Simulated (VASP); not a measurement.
Calculation: PBEsol GGA, VASP's PBE PAW potentials (set 64) (plane waves; VASP).

VASP ran on this input.

### INCAR
```
ALGO=Normal
EDIFF=1E-6
ENCUT=300
GGA=PS
ISIF=2
ISMEAR=-1
LASPH=.TRUE.
LCHARG=.FALSE.
LMAXMIX=4
LREAL=.FALSE.
LWAVE=.FALSE.
NELM=100
PREC=Accurate
SIGMA=0.1
SYSTEM=SiNi6Ge
```

KPOINTS:
```
Automatic mesh
0
Gamma
6 6 3
0 0 0
```

POSCAR:
```
SiNi6Ge
1
    3.5333850000     0.0000000000     0.0000000000
    0.0000000000     3.5333850000     0.0000000000
    0.0000000000     0.0000000000     7.0547370000
Si Ni Ge
1 6 1
Direct
 -0.0095160000   0.0079770000   0.4875380000
  0.4990680000   0.4945970000  -0.0051280000
  0.5037300000   0.5357920000   0.5020090000
  0.4996740000  -0.0003840000   0.2595790000
  0.5166070000  -0.0275570000   0.7444910000
  0.0035060000   0.4918680000   0.2591970000
  0.0037680000   0.4944340000   0.7465820000
 -0.0168380000   0.0032740000   0.0057310000
```

POTCAR, in this order: Si Ni Ge_d (PBE.64 set). Program: vasp_std.

Output of the run:

### OSZICAR
```
       N       E                     dE             d eps       ncg     rms          rms(c)
DAV:   1     0.534592388285E+03    0.53459E+03   -0.23494E+04  5446   0.229E+03
DAV:   2     0.184257585662E+02   -0.51617E+03   -0.49794E+03  5152   0.529E+02
DAV:   3    -0.552608995959E+02   -0.73687E+02   -0.70084E+02  5224   0.172E+02
DAV:   4    -0.584968420412E+02   -0.32359E+01   -0.32024E+01  5884   0.407E+01
DAV:   5    -0.585725887714E+02   -0.75747E-01   -0.75729E-01  5744   0.582E+00    0.276E+01
DAV:   6    -0.577581115850E+02    0.81448E+00   -0.11944E+02  6048   0.108E+02    0.236E+01
DAV:   7    -0.511436090240E+02    0.66145E+01   -0.35299E+01  5828   0.749E+01    0.109E+01
DAV:   8    -0.526438392032E+02   -0.15002E+01   -0.14235E+01  6530   0.691E+01    0.157E+01
DAV:   9    -0.511287046645E+02    0.15151E+01   -0.46272E+00  7026   0.408E+01    0.670E+00
DAV:  10    -0.508766733202E+02    0.25203E+00   -0.14737E+00  7416   0.210E+01    0.246E+00
DAV:  11    -0.508811275415E+02   -0.44542E-02   -0.44618E-01  7062   0.116E+01    0.268E+00
DAV:  12    -0.508374502732E+02    0.43677E-01   -0.17768E-01  5932   0.889E+00    0.739E-01
DAV:  13    -0.508357139132E+02    0.17364E-02   -0.32866E-02  5996   0.204E+00    0.448E-01
DAV:  14    -0.508355922509E+02    0.12166E-03   -0.10211E-02  6136   0.208E+00    0.357E-01
DAV:  15    -0.508349471702E+02    0.64508E-03   -0.33270E-03  6452   0.129E+00    0.175E-01
DAV:  16    -0.508349253341E+02    0.21836E-04   -0.11918E-03  6448   0.724E-01    0.157E-01
DAV:  17    -0.508347726299E+02    0.15270E-03   -0.50027E-04  6164   0.509E-01    0.431E-02
DAV:  18    -0.508347660910E+02    0.65389E-05   -0.86423E-05  5866   0.100E-01    0.170E-02
DAV:  19    -0.508347651305E+02    0.96052E-06   -0.13915E-05  6098   0.587E-02    0.961E-03
DAV:  20    -0.508347645509E+02    0.57961E-06   -0.44797E-06  4954   0.361E-02
   1 F= -.50834765E+02 E0= -.50766832E+02  d E =-.135865E+00
```

File OUTCAR:
```
------------------------ aborting loop because EDIFF is reached ----------------------------------------
  FORCE on cell =-STRESS in cart. coord.  units (eV):
  Direction    XX          YY          ZZ          XY          YZ          ZX
  --------------------------------------------------------------------------------------
  Total       -3.3641127     -2.9795304     -2.5474497     -0.0177285      0.0686607      0.1225635
  in kB      -61.1953425    -54.1995468    -46.3397243     -0.3224925      1.2489820      2.2295080
  external PRESSURE =     -53.9115379 kB  Pullay stress =       0.0000000 kB
  volume of cell :       88.08
      direct lattice vectors                 reciprocal lattice vectors
     3.533385000  0.000000000  0.000000000     0.283014730  0.000000000  0.000000000
     0.000000000  3.533385000  0.000000000     0.000000000  0.283014730  0.000000000
     0.000000000  0.000000000  7.054737000     0.000000000  0.000000000  0.141748729
 POSITION                                       TOTAL-FORCE (eV/Angst)
 -----------------------------------------------------------------------------------
      3.49976      0.02819      3.43945         0.252407      0.047077      0.878099
      1.76340      1.74760      7.01856        -0.141828     -0.090878      0.507121
      1.77987      1.89316      3.54154        -0.138994     -1.330823     -0.125199
      1.76554      3.53203      1.83126        -0.115865      0.201498     -0.412535
      1.82537      3.43602      5.25219        -0.436933      1.379573      0.094328
      0.01239      1.73796      1.82857        -0.063376      0.313710     -0.278217
      0.01331      1.74703      5.26694         0.232858     -0.380254     -0.304732
      3.47389      0.01157      0.04043         0.411731     -0.139903     -0.358866
 -----------------------------------------------------------------------------------
    total drift:                               -0.002847     -0.002346     -0.001383
  FREE ENERGIE OF THE ION-ELECTRON SYSTEM (eV)
  ---------------------------------------------------
  free  energy   TOTEN  =       -50.8347645509 eV

  energy  without entropy=      -50.6988992705  energy(sigma->0) =      -50.76683191
```
(Selected blocks of OUTCAR.)

At this cut-off the stress carries a Pulay error, which pulls relaxed volumes low.

The structure comes from a computed database's SiNi6Ge entry (P4/mmm), with the atoms then moved at random off their sites, which leaves no symmetry (P1) and gives large forces; how it stands against other phases isn't given here. The cell was not relaxed at this level. The run is not spin-polarised, so no magnetic state was tried.
